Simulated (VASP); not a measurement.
Method: r2SCAN meta-GGA, VASP's PBE PAW potentials (set 64) (plane waves; VASP 6.6.1).

VASP input:

File POSCAR:
```
Au
1.0
  0.0000000000   2.0429183269   2.0429183269
  2.0429183269   0.0000000000   2.0429183269
  2.0429183269   2.0429183269   0.0000000000
Au
1
Cart
  0.0000000000   0.0000000000   0.0000000000
```

### INCAR
```
# general
SYSTEM =Au
PREC   =Accurate
ENCUT  =480
LREAL  =.FALSE.
LASPH  =.TRUE.

# electronic loop
EDIFF  =1E-7
NELM   =100
ALGO   =Normal
LMAXMIX=6
LMIXTAU=.TRUE.

# smearing
ISMEAR =1
SIGMA  =0.1

# functional
METAGGA=R2SCAN

# ions
IBRION =2
NSW    =40
ISIF   =3
EDIFFG =-0.01
PSTRESS=50

# output
LWAVE  =.FALSE.
LCHARG =.FALSE.
```

**KPOINTS**
```
Automatic mesh
0
Gamma
14 14 14
0 0 0
```

POTCAR, in this order: Au (PBE.64 set). Program: vasp_std.

The run wrote:

OSZICAR:
```
       N       E                     dE             d eps       ncg     rms          rms(c)
DAV:   1    -0.846870339084E+01   -0.84687E+01   -0.56004E+03  2024   0.104E+03
DAV:   2    -0.541179408303E+02   -0.45649E+02   -0.42901E+02  1954   0.200E+02
DAV:   3    -0.545420770956E+02   -0.42414E+00   -0.42371E+00  2220   0.198E+01
DAV:   4    -0.545435072699E+02   -0.14302E-02   -0.14302E-02  2137   0.120E+00
DAV:   5    -0.545435190485E+02   -0.11779E-04   -0.11778E-04  2157   0.103E-01    0.978E+00
DAV:   6    -0.502537702681E+02    0.42897E+01   -0.50432E+00  1909   0.221E+01    0.681E+00
DAV:   7    -0.505309820301E+02   -0.27721E+00   -0.46722E-01  1875   0.503E+00    0.425E+00
DAV:   8    -0.505624873131E+02   -0.31505E-01   -0.10699E-01  1903   0.244E+00    0.574E-01
DAV:   9    -0.505841205728E+02   -0.21633E-01   -0.21038E-02  1925   0.113E+00    0.697E-02
DAV:  10    -0.505845442341E+02   -0.42366E-03   -0.18360E-03  1925   0.389E-01    0.660E-02
DAV:  11    -0.505848534844E+02   -0.30925E-03   -0.60295E-04  2055   0.214E-01    0.298E-02
DAV:  12    -0.505849391004E+02   -0.85616E-04   -0.63980E-05  1915   0.789E-02    0.135E-02
DAV:  13    -0.505849694167E+02   -0.30316E-04   -0.37183E-05  2037   0.600E-02    0.166E-03
DAV:  14    -0.505849706448E+02   -0.12281E-05   -0.58987E-06  2028   0.181E-02    0.344E-03
DAV:  15    -0.505849708497E+02   -0.20494E-06   -0.49732E-07  1909   0.766E-03    0.125E-03
DAV:  16    -0.505849713351E+02   -0.48538E-06   -0.40791E-07  1517   0.484E-03    0.188E-04
DAV:  17    -0.505849713484E+02   -0.13354E-07   -0.21956E-08   960   0.124E-03
   1 F= -.50052811E+02 E0= -.50053021E+02  d E =-.500528E+02
```

OUTCAR:
```
------------------------ aborting loop because EDIFF is reached ----------------------------------------
  FORCE on cell =-STRESS in cart. coord.  units (eV):
  Direction    XX          YY          ZZ          XY          YZ          ZX
  --------------------------------------------------------------------------------------
  Total        0.5244407      0.5244407      0.5244407      0.0000000     -0.0000000      0.0000000
  in kB       49.2746941     49.2746941     49.2746941      0.0000000     -0.0000000      0.0000000
  external PRESSURE =      -0.7253059 kB  Pullay stress =      50.0000000 kB
  volume of cell :       17.05
      direct lattice vectors                 reciprocal lattice vectors
     0.000000000  2.042918327  2.042918327    -0.244747914  0.244747914  0.244747914
     2.042918327  0.000000000  2.042918327     0.244747914 -0.244747914  0.244747914
     2.042918327  2.042918327  0.000000000     0.244747914  0.244747914 -0.244747914
 POSITION                                       TOTAL-FORCE (eV/Angst)
 -----------------------------------------------------------------------------------
      0.00000      0.00000      0.00000         0.000000      0.000000      0.000000
 -----------------------------------------------------------------------------------
    total drift:                                0.000000      0.000000      0.000000
  FREE ENERGIE OF THE ION-ELECTRON SYSTEM (eV)
  ---------------------------------------------------
  free  energy   TOTEN  =       -50.5849713484 eV

  energy  without entropy=      -50.5856001619  energy(sigma->0) =      -50.58518095
  enthalpy is  TOTEN    =       -50.0528110991 eV   P V=        0.5321602493

 reached required accuracy - stopping structural energy minimisation
```
(Selected blocks of OUTCAR.)

**OUTCAR**
```
 val. band max:        9.1572470497   @ k =   0.5000   0.2857   0.1429

 cond. band min:       9.3264635114   @ k =   0.5000   0.3571   0.1429


 Fermi energy:         9.2303972879

 k-point     1 :       0.0000    0.0000    0.0000
  band No.  band energies     occupation
      1      -0.7743      2.00000
      2       4.3667      2.00000
      3       4.3667      2.00000
      4       4.3667      2.00000
      5       5.8987      2.00000
      6       5.8987      2.00000
      7      24.6354      0.00000
      8      28.7303      0.00000
      9      28.7303      0.00000

 k-point     2 :       0.0714    0.0000    0.0000
  band No.  band energies     occupation
      1      -0.5899      2.00000
      2       4.3091      2.00000
      3       4.4293      2.00000
      4       4.4293      2.00000
      5       5.8717      2.00000
      6       5.8717      2.00000
      7      24.8421      0.00000
      8      27.6065      0.00000
      9      28.9426      0.00000

 k-point     3 :       0.1429    0.0000    0.0000
  band No.  band energies     occupation
      1      -0.0645      2.00000
      2       4.1852      2.00000
      3       4.5735      2.00000
      4       4.5735      2.00000
      5       5.8387      2.00000
      6       5.8387      2.00000
      7      24.8828      0.00000
      8      25.8186      0.00000
      9      29.5094      0.00000

 k-point     4 :       0.2143    0.0000    0.0000
  band No.  band energies     occupation
      1       0.6870      2.00000
      2       4.1585      2.00000
      3       4.6632      2.00000
      4       4.6633      2.00000
      5       5.9413      2.00000
      6       5.9413      2.00000
      7      22.4645      0.00000
      8      25.8703      0.00000
      9      30.1037      0.00000

 k-point     5 :       0.2857    0.0000    0.0000
  band No.  band energies     occupation
      1       1.3696      2.00000
      2       4.5687      2.00000
      3       4.6025      2.00000
...
```

Unless said otherwise, spin-orbit coupling is left out, though it shifts the bands of the heavy elements here.

The compound is Au in the fcc structure. It was relaxed first under an external pressure of 5 GPa.
